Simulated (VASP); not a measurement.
# YSe in VASP: a series of runs

The runs below take YSe through single point, with PBEsol.

Program: VASP 6.6.1. These are calculated values, not measurements. Logs are shortened: lines on timing, memory, paths and dates and some standing lists are left out, and cuts for length are marked.

## 1. The cell of the first run

The typed cell holds 4 atoms: a = 4.910 Å, b = 4.910 Å, c = 3.479 Å, α = 90.00°, β = 90.00°, γ = 90.00°.

## 2. Single point, PBEsol (volume scaled by 0.980)

INCAR

```
SYSTEM = YSe
ALGO     = Normal         ! electronic algorithm
EDIFF    = 1E-7           ! SCF threshold, eV
ENCUT    = 520            ! plane-wave cutoff, eV
GGA      = PS             ! functional
ISIF     = 2              ! what is computed and relaxed
ISMEAR   = 0              ! smearing method
LASPH    = .True.         ! aspherical terms in the spheres
LCHARG   = .False.        ! write CHGCAR
LREAL    = .False.        ! projectors in reciprocal space
LWAVE    = .False.        ! write WAVECAR
NBANDS   = 25             ! bands
NELM     = 60             ! most SCF steps
PREC     = Accurate       ! precision mode
SIGMA    = 0.05           ! smearing width, eV
```

KPOINTS

```
k-points
0
Gamma
  6 6 10
  0 0 0
```

POSCAR

```
YSe
1.0
    4.9099968150      0.0000000000      0.0000000000
    0.0000000000      4.9099968150      0.0000000000
    0.0000000000      0.0000000000      3.4788378962
Y Se
2 2
Direct
    0.5000000000      0.0000000000      0.5000000000
    0.0000000000      0.5000000000      0.5000000000
    0.0000000000      0.0000000000      0.0000000000
    0.5000000000      0.5000000000      0.0000000000
```

Potentials or basis: VASP PAW PBE potentials, release 64 (Y_sv, Se).

The run is started by

```console
$ cat potpaw_PBE.64/Y_sv/POTCAR potpaw_PBE.64/Se/POTCAR > POTCAR
$ mpirun -np 1 vasp_std > vasp.out
```

OUTCAR:

```text
SYSTEM = YSe
   EDIFF = 1E-7
   ENCUT = 520
   GGA = PS
   ISIF = 2
   ISMEAR = 0
   LASPH = .True.
   LREAL = .False.
   NELM = 60
   PREC = Accurate

 ion  position               nearest neighbor table
   1  0.500  0.000  0.500-   3 3.01   4 3.01   3 3.01   4 3.01   4 3.01   4 3.01   3 3.01   3 3.01
                             2 3.47   2 3.47   2 3.47   2 3.47
   2  0.000  0.500  0.500-   3 3.01   4 3.01   3 3.01   4 3.01   3 3.01   3 3.01   4 3.01   4 3.01
                             1 3.47   1 3.47   1 3.47   1 3.47
   3  0.000  0.000  0.000-   1 3.01   2 3.01   1 3.01   2 3.01   2 3.01   2 3.01   1 3.01   1 3.01

   4  0.500  0.500  0.000-   1 3.01   2 3.01   1 3.01   2 3.01   1 3.01   1 3.01   2 3.01   2 3.01

  LATTYP: Found a simple tetragonal cell.
 ALAT       =     4.9099968150
 C/A-ratio  =     0.7085214161

  Lattice vectors:

 A1 = (   4.9099968150,   0.0000000000,   0.0000000000)
 A2 = (   0.0000000000,   4.9099968150,   0.0000000000)
 A3 = (   0.0000000000,   0.0000000000,   3.4788378962)

Analysis of symmetry for initial positions (statically):
=====================================================================
 Subroutine PRICEL returns following result:

  LATTYP: Found a simple tetragonal cell.
 ALAT       =     3.4718920435
 C/A-ratio  =     1.0020005958

  Lattice vectors:

 A1 = (   2.4549984075,  -2.4549984075,   0.0000000000)
 A2 = (   2.4549984075,   2.4549984075,   0.0000000000)
 A3 = (   0.0000000000,   0.0000000000,   3.4788378962)

   2 primitive cells build up your supercell.

 Routine SETGRP: Setting up the symmetry group for a
 simple tetragonal supercell.

 Subroutine GETGRP returns: Found 16 space group operations
 (whereof 16 operations were pure point group operations)
 out of a pool of 16 trial point group operations.

The static configuration has the point symmetry D_4h.

Analysis of symmetry for dynamics (positions and initial velocities):
=====================================================================
 Subroutine PRICEL returns following result:

  LATTYP: Found a simple tetragonal cell.
 ALAT       =     3.4718920435
 C/A-ratio  =     1.0020005958

  Lattice vectors:

 A1 = (   2.4549984075,  -2.4549984075,   0.0000000000)
 A2 = (   2.4549984075,   2.4549984075,   0.0000000000)
 A3 = (   0.0000000000,   0.0000000000,   3.4788378962)

   2 primitive cells build up your supercell.

[... 104 lines left out ...]
   LASPH  =      T    aspherical Exc in radial PAW
   ENCUT  =  520.0 eV  38.22 Ry    6.18 a.u.   9.13  9.13  6.47*2*pi/ulx,y,z
   NELM   =     60;   NELMIN=  2; NELMDL= -5     # of ELM steps
   EDIFF  = 0.1E-06   stopping-criterion for ELM
   LREAL  =      F    real-space projection
   EDIFFG = 0.1E-05   stopping-criterion for IOM
   NSW    =      0    number of steps for IOM
   IBRION =     -1    ionic relax: 0-MD 1-quasi-New 2-CG
   NFREE  =      0    steps in history (QN), initial steepest desc. (CG)
   ISIF   =      2    stress and relaxation
   ISYM   =      2    0-nonsym 1-usesym 2-fastsym
   POTIM  = 0.5000    time-step for ionic-motion
   TEBEG  =    0.0;   TEEND  =   0.0 temperature during run
   PSTRESS=    0.0 pullay stress
   NELECT =      34.0000    total number of electrons
   NUPDOWN=      -1.0000    fix difference up-down
   EMIN   =  10.00;   EMAX   =-10.00  energy-range for DOS
   EFERMI =   0.00;   METHOD = LEGACY
   ISMEAR =     0;   SIGMA  =   0.05  broadening in eV -4-tet -1-fermi 0-gaus
   EFERMI_NEDOS =   21; number of points for ismear=-14 and -15
   IALGO  =     38    algorithm
   IMIX   =      4    mixing-type and parameters
     AMIX     =   0.40;   BMIX     =  1.00
     AMIX_MAG =   1.60;   BMIX_MAG =  1.00
  volume/ion in A,a.u.               =      20.97       141.49
  Fermi-wavevector in a.u.,A,eV,Ry     =   1.211627  2.289643 19.973896  1.468040
  Thomas-Fermi vector in A             =   2.347137
   LORBIT       =      0    0 simple, 1 ext, 2 COOP (PROOUT), +10 PAW based schemes
   GGA     = PS    functional components
   LHFCALC =     F    Hartree Fock is set to
   AEXX    =    0.0000 exact exchange contribution
   IVDW    =     0    specifies the selected vdW correction
   LEPSILON=     F    determine dielectric tensor
   LRPA    =     F    only Hartree local field effects (RPA)
 non-spin polarized calculation
 Gauss-broadening in eV      SIGMA  =   0.05
  energy-cutoff  :      520.00
  volume of cell :       83.87
 maximum number of plane-waves:      2282
 NGX is ok and might be reduce to    40
   NGX = 19   NGY = 19   NGZ = 13

 number of electron      34.0000000 magnetization

 Free energy of the ion-electron system (eV)
  ---------------------------------------------------
  ext. energy  EPLUGINS =         0.00000000
  ---------------------------------------------------
  free energy    TOTEN  =       -27.79409714 eV

  energy without entropy =      -27.78798251  energy(sigma->0) =      -27.79103983

 E-fermi :   6.3046     XC(G=0): -10.9734

 val. band max:        6.2781206259   @ k =   0.5000   0.0000   0.0000
 cond. band min:       6.3060334457   @ k =   0.5000   0.1667   0.5000
 fundamental gap:      0.0279128197
 Fermi energy:         6.3046183346

 k-point     1 :       0.0000    0.0000    0.0000
  band No.  band energies     occupation
      1     -36.5491      2.00000
      2     -36.4769      2.00000
      3     -16.8360      2.00000
      4     -16.8360      2.00000
      5     -16.4422      2.00000
      6     -16.4306      2.00000
[... 661 lines left out ...]
     24      10.2544      0.00000
     25      10.5443      0.00000

 [... further k-points ...]

------------------------ aborting loop because EDIFF is reached ----------------------------------------

  FORCE on cell =-STRESS in cart. coord.  units (eV):
  Direction    XX          YY          ZZ          XY          YZ          ZX
  --------------------------------------------------------------------------------------
  -------------------------------------------------------------------------------------
  Total        1.0063136      1.0063136      0.9935611      0.0000000      0.0000000      0.0000000
  in kB       19.2241571     19.2241571     18.9805387      0.0000000      0.0000000      0.0000000
  external PRESSURE =      19.1429510 kB  Pullay stress =       0.0000000 kB

 VOLUME and BASIS-vectors are now :
 -----------------------------------------------------------------------------
  energy-cutoff  :      520.00
  volume of cell :       83.87
      direct lattice vectors                 reciprocal lattice vectors
     4.909996815  0.000000000  0.000000000     0.203666120  0.000000000  0.000000000
     0.000000000  4.909996815  0.000000000     0.000000000  0.203666120  0.000000000
     0.000000000  0.000000000  3.478837896     0.000000000  0.000000000  0.287452313

 POSITION                                       TOTAL-FORCE (eV/Angst)
 -----------------------------------------------------------------------------------
      2.45500      0.00000      1.73942         0.000000      0.000000      0.000000
      0.00000      2.45500      1.73942         0.000000      0.000000     -0.000000
      0.00000      0.00000      0.00000         0.000000      0.000000      0.000000
      2.45500      2.45500      0.00000        -0.000000     -0.000000      0.000000
 -----------------------------------------------------------------------------------
    total drift:                                0.000000      0.000000     -0.000000

  FREE ENERGIE OF THE ION-ELECTRON SYSTEM (eV)
  ---------------------------------------------------
  free  energy   TOTEN  =       -27.7940971436 eV

  energy  without entropy=      -27.7879825101  energy(sigma->0) =      -27.79103983
```

OSZICAR:

```text
N       E                     dE             d eps       ncg     rms          rms(c)
DAV:   1     0.160118414843E+03    0.16012E+03   -0.16648E+04  3000   0.130E+03
DAV:   2    -0.158437556741E+02   -0.17596E+03   -0.16903E+03  3631   0.291E+02
DAV:   3    -0.282965536241E+02   -0.12453E+02   -0.12205E+02  4965   0.543E+01
DAV:   4    -0.288605953260E+02   -0.56404E+00   -0.56245E+00  4043   0.102E+01
DAV:   5    -0.288680932525E+02   -0.74979E-02   -0.74964E-02  4330   0.114E+00    0.330E+01
DAV:   6    -0.278962273116E+02    0.97187E+00   -0.17484E+00  3618   0.606E+00    0.231E+01
DAV:   7    -0.278562027568E+02    0.40025E-01   -0.14730E+00  4734   0.555E+00    0.465E+00
DAV:   8    -0.277996863491E+02    0.56516E-01   -0.49778E-01  3647   0.329E+00    0.107E+00
DAV:   9    -0.277942781124E+02    0.54082E-02   -0.43989E-02  4018   0.100E+00    0.406E-01
DAV:  10    -0.277941061753E+02    0.17194E-03   -0.15602E-03  3778   0.261E-01    0.149E-01
DAV:  11    -0.277941101876E+02   -0.40123E-05   -0.40520E-04  4409   0.933E-02    0.105E-01
DAV:  12    -0.277940968168E+02    0.13371E-04   -0.99112E-05  3797   0.557E-02    0.403E-02
DAV:  13    -0.277940970244E+02   -0.20759E-06   -0.66051E-06  3853   0.155E-02    0.981E-03
DAV:  14    -0.277940973436E+02   -0.31917E-06   -0.13320E-06  3906   0.634E-03    0.467E-03
DAV:  15    -0.277940971589E+02    0.18466E-06   -0.90271E-08  2712   0.178E-03    0.118E-03
DAV:  16    -0.277940971436E+02    0.15271E-07   -0.17700E-08  2176   0.742E-04
   1 F= -.27794097E+02 E0= -.27791040E+02  d E =-.611463E-02
```

Wall time 2.6 min (1 thread of Oxide Virtual Turin-like, shared host); peak memory 0.26 GiB.

What came out:

```yaml
Free_energy: -27.7941 eV
Pressure: 1.9 GPa
Band_gap_on_the_k_mesh: zero (band 17 reaches 7.36 eV, above the bottom of band 18 at 5.04 eV)
```

Caveat: the cell differs from its parent crystal (volume scaled by 0.980); the PAW data sets were made with another functional, which shifts forces and pressure a little.

## 3. Single point, PBEsol

This run uses another cell than the first one, of 21.40 Å³/atom, 1.021 times its volume.

INCAR

```
  PREC = Accurate
  ENCUT = 520
  EDIFF = 1E-6
  ISMEAR = 0
  SIGMA = 0.05
  LREAL = F
  LASPH = T
  NELM = 60
  ALGO = Normal
  ISIF = 2
  LWAVE = F
  LCHARG = F
  GGA = PS
  NBANDS = 25
```

KPOINTS

```
Automatic mesh
0
Gamma
  8 8 6
```

POSCAR

```
YSe
1.0
    4.9452964353      0.0000000000      0.0000000000
    0.0000000000      4.9452964353      0.0000000000
    0.0000000000      0.0000000000      3.5004275483
Y Se
2 2
Direct
    0.5000000000      0.0000000000      0.4999673067
    0.0000000000      0.5000000000      0.5000326933
    0.0000000000      0.0000000000      0.0000000000
    0.5000000000      0.5000000000      0.0000000000
```

Potentials or basis: VASP PAW PBE potentials, release 64 (Y_sv, Se).

The run is started by

```console
$ cat potpaw_PBE.64/Y_sv/POTCAR potpaw_PBE.64/Se/POTCAR > POTCAR
$ mpirun -np 1 vasp_std > vasp.out
```

It took 2.5 min on 1 thread of Oxide Virtual Turin-like, shared host; peak memory 0.26 GiB.

It converged, with:

| Property | Result |
| --- | --- |
| Free energy | -27.7989 eV |
| Pressure | 0.1 GPa |
| Band gap on the k mesh | zero (band 17 reaches 7.13 eV, above the bottom of band 18 at 4.90 eV) |

Levels at points of the mesh, in eV from the Fermi level:
| k point | band 13 | band 14 | band 15 | band 16 | band 17 | band 18 | band 19 | band 20 | band 21 | band 22 |
| --- | --- | --- | --- | --- | --- | --- | --- | --- | --- | --- |
| (0.00, 0.00, 0.00) | -2.03 | -2.02 | -2.02 | -1.38 | -1.38 | -1.22 | -1.22 | 1.53 | 1.57 | 1.57 |
| (0.50, 0.00, 0.00) | -4.12 | -4.12 | -2.26 | -2.26 | 0.00 | 0.00 | 2.14 | 2.14 | 2.22 | 2.22 |
| (0.50, 0.50, 0.00) | -2.74 | -2.74 | -2.73 | -2.73 | -0.27 | -0.27 | 4.07 | 4.07 | 4.33 | 4.33 |
| (0.00, 0.00, 0.50) | -5.87 | -5.87 | -2.73 | -2.73 | -0.27 | 3.48 | 3.48 | 3.48 | 4.08 | 4.31 |
| (0.50, 0.00, 0.50) | -4.66 | -4.66 | -3.37 | -3.37 | 0.95 | 0.95 | 0.99 | 0.99 | 1.89 | 1.89 |
| (0.50, 0.50, 0.50) | -4.89 | -4.89 | -1.23 | -1.23 | -1.21 | -1.21 | 1.54 | 1.54 | 1.57 | 1.57 |

Caveat: the PAW data sets were made with another functional, which shifts forces and pressure a little.

## 4. Single point, PBEsol

This run uses another cell than the first one, of 21.39 Å³/atom, 1.020 times its volume.

INCAR

```
SYSTEM = YSe
  PREC = Accurate
  ENCUT = 520
  EDIFF = 1E-7
  ISMEAR = 0
  SIGMA = 0.05
  LREAL = .False.
  LASPH = .True.
  NELM = 60
  ALGO = Normal
  ISIF = 2
  LWAVE = .False.
  LCHARG = .False.
  GGA = PS
  NBANDS = 25
```

KPOINTS

```
regular mesh
0
Gamma
  6 6 10
  0 0 0
```

POSCAR

```
YSe
1.0
    4.9431734755      0.0000000000      0.0000000000
    0.0000000000      4.9431734755      0.0000000000
    0.0000000000      0.0000000000      3.5023442707
Y Se
2 2
Direct
    0.5000000000      0.0000000000      0.4999969328
    0.0000000000      0.5000000000      0.5000030672
    0.0000000000      0.0000000000      0.0000000000
    0.5000000000      0.5000000000      0.0000000000
```

Potentials or basis: VASP PAW PBE potentials, release 64 (Y_sv, Se).

The run is started by

```console
$ cat potpaw_PBE.64/Y_sv/POTCAR potpaw_PBE.64/Se/POTCAR > POTCAR
$ mpirun -np 1 vasp_std > vasp.out
```

OUTCAR:

```text
SYSTEM = YSe
   PREC = Accurate
   ENCUT = 520
   EDIFF = 1E-7
   ISMEAR = 0
   LREAL = .False.
   LASPH = .True.
   NELM = 60
   ISIF = 2
   GGA = PS

 ion  position               nearest neighbor table
   1  0.500  0.000  0.500-   3 3.03   4 3.03   4 3.03   3 3.03   4 3.03   3 3.03   3 3.03   4 3.03
                             2 3.50   2 3.50   2 3.50   2 3.50
   2  0.000  0.500  0.500-   3 3.03   4 3.03   3 3.03   4 3.03   3 3.03   3 3.03   4 3.03   4 3.03
                             1 3.50   1 3.50   1 3.50   1 3.50
   3  0.000  0.000  0.000-   1 3.03   2 3.03   2 3.03   1 3.03   2 3.03   2 3.03   1 3.03   1 3.03

   4  0.500  0.500  0.000-   1 3.03   2 3.03   1 3.03   2 3.03   2 3.03   1 3.03   2 3.03   1 3.03

  LATTYP: Found a simple tetragonal cell.
 ALAT       =     4.9431734755
 C/A-ratio  =     0.7085214161

  Lattice vectors:

 A1 = (   4.9431734755,   0.0000000000,   0.0000000000)
 A2 = (   0.0000000000,   4.9431734755,   0.0000000000)
 A3 = (   0.0000000000,   0.0000000000,   3.5023442707)

Analysis of symmetry for initial positions (statically):
=====================================================================
 Subroutine PRICEL returns:
 Original cell was already a primitive cell.

 Routine SETGRP: Setting up the symmetry group for a
[... 179 lines left out ...]
 fundamental gap:      0.0292295278
 Fermi energy:         6.1464624720

 k-point     1 :       0.0000    0.0000    0.0000
  band No.  band energies     occupation
      1     -36.7703      2.00000
      2     -36.7043      2.00000
      3     -17.0319      2.00000
      4     -17.0319      2.00000
      5     -16.6661      2.00000
      6     -16.6537      2.00000
[... 661 lines left out ...]
     24      10.0044      0.00000
     25      10.2804      0.00000

 [... further k-points ...]

------------------------ aborting loop because EDIFF is reached ----------------------------------------

  FORCE on cell =-STRESS in cart. coord.  units (eV):
  Direction    XX          YY          ZZ          XY          YZ          ZX
  --------------------------------------------------------------------------------------
  -------------------------------------------------------------------------------------
  Total        0.0395497      0.0395497      0.0406423      0.0000000      0.0000000      0.0000000
  in kB        0.7404292      0.7404292      0.7608837      0.0000000      0.0000000      0.0000000
  external PRESSURE =       0.7472474 kB  Pullay stress =       0.0000000 kB

 VOLUME and BASIS-vectors are now :
 -----------------------------------------------------------------------------
  energy-cutoff  :      520.00
  volume of cell :       85.58
      direct lattice vectors                 reciprocal lattice vectors
     4.943173476  0.000000000  0.000000000     0.202299192  0.000000000  0.000000000
     0.000000000  4.943173476  0.000000000     0.000000000  0.202299192  0.000000000
     0.000000000  0.000000000  3.502344271     0.000000000  0.000000000  0.285523045

 POSITION                                       TOTAL-FORCE (eV/Angst)
 -----------------------------------------------------------------------------------
      2.47159      0.00000      1.75116        -0.000000      0.000000      0.000042
      0.00000      2.47159      1.75118         0.000000      0.000000     -0.000042
      0.00000      0.00000      0.00000        -0.000000      0.000000      0.000000
      2.47159      2.47159      0.00000         0.000000     -0.000000      0.000000
 -----------------------------------------------------------------------------------
    total drift:                                0.000000      0.000000      0.000000

  FREE ENERGIE OF THE ION-ELECTRON SYSTEM (eV)
  ---------------------------------------------------
  free  energy   TOTEN  =       -27.8046862021 eV

  energy  without entropy=      -27.7985291054  energy(sigma->0) =      -27.80160765
```

OSZICAR:

```text
N       E                     dE             d eps       ncg     rms          rms(c)
DAV:   1     0.163172662207E+03    0.16317E+03   -0.16664E+04  3000   0.130E+03
DAV:   2    -0.155655341814E+02   -0.17874E+03   -0.17157E+03  3592   0.290E+02
DAV:   3    -0.283080714606E+02   -0.12743E+02   -0.12536E+02  4996   0.545E+01
DAV:   4    -0.289004387699E+02   -0.59237E+00   -0.59113E+00  4110   0.104E+01
DAV:   5    -0.289085399446E+02   -0.81012E-02   -0.80992E-02  4329   0.120E+00    0.318E+01
DAV:   6    -0.279105637562E+02    0.99798E+00   -0.18068E+00  3616   0.607E+00    0.224E+01
DAV:   7    -0.278650734195E+02    0.45490E-01   -0.14756E+00  4697   0.551E+00    0.478E+00
DAV:   8    -0.278103599181E+02    0.54714E-01   -0.49137E-01  3608   0.323E+00    0.107E+00
DAV:   9    -0.278048697464E+02    0.54902E-02   -0.44045E-02  4047   0.984E-01    0.413E-01
DAV:  10    -0.278046933872E+02    0.17636E-03   -0.16094E-03  3829   0.264E-01    0.143E-01
DAV:  11    -0.278047009198E+02   -0.75326E-05   -0.41304E-04  4418   0.933E-02    0.110E-01
DAV:  12    -0.278046857228E+02    0.15197E-04   -0.10436E-04  3769   0.563E-02    0.373E-02
DAV:  13    -0.278046860977E+02   -0.37493E-06   -0.66902E-06  3940   0.154E-02    0.842E-03
DAV:  14    -0.278046863859E+02   -0.28817E-06   -0.10111E-06  3970   0.551E-03    0.407E-03
DAV:  15    -0.278046862103E+02    0.17557E-06   -0.62804E-08  2510   0.157E-03    0.953E-04
DAV:  16    -0.278046862021E+02    0.81609E-08   -0.14408E-08  2166   0.654E-04
   1 F= -.27804686E+02 E0= -.27801608E+02  d E =-.615710E-02
```

Run time: 3 min. Hardware: 1 thread of Oxide Virtual Turin-like, shared host; peak memory 0.26 GiB.

What came out:

```yaml
Free_energy: -27.8047 eV
Pressure: 0.1 GPa
Band_gap_on_the_k_mesh: zero (band 17 reaches 7.18 eV, above the bottom of band 18 at 4.89 eV)
```

Caveat: the PAW data sets were made with another functional, which shifts forces and pressure a little.

## 5. Summary

```tsv
cell	k mesh	gap on the mesh (eV)	pressure (GPa)
a = 4.910, b = 4.910, c = 3.479 Å, 4 atoms	6 × 6 × 10	none	1.9
a = 4.945, b = 4.945, c = 3.500 Å, 4 atoms	8 × 8 × 6	none	0.1
a = 4.943, b = 4.943, c = 3.502 Å, 4 atoms	6 × 6 × 10	none	0.1
```

Alike in all rows: task single point; level PBEsol; potentials or basis VASP PAW PBE potentials, release 64 (Y_sv, Se); no spin polarisation; cutoff (eV) 520; smearing gaussian 0.05 eV.

Caveats: the PAW data sets were made with another functional, which shifts forces and pressure a little.

Total energies depend on the potentials used, so only differences within one code and one set of settings carry meaning.
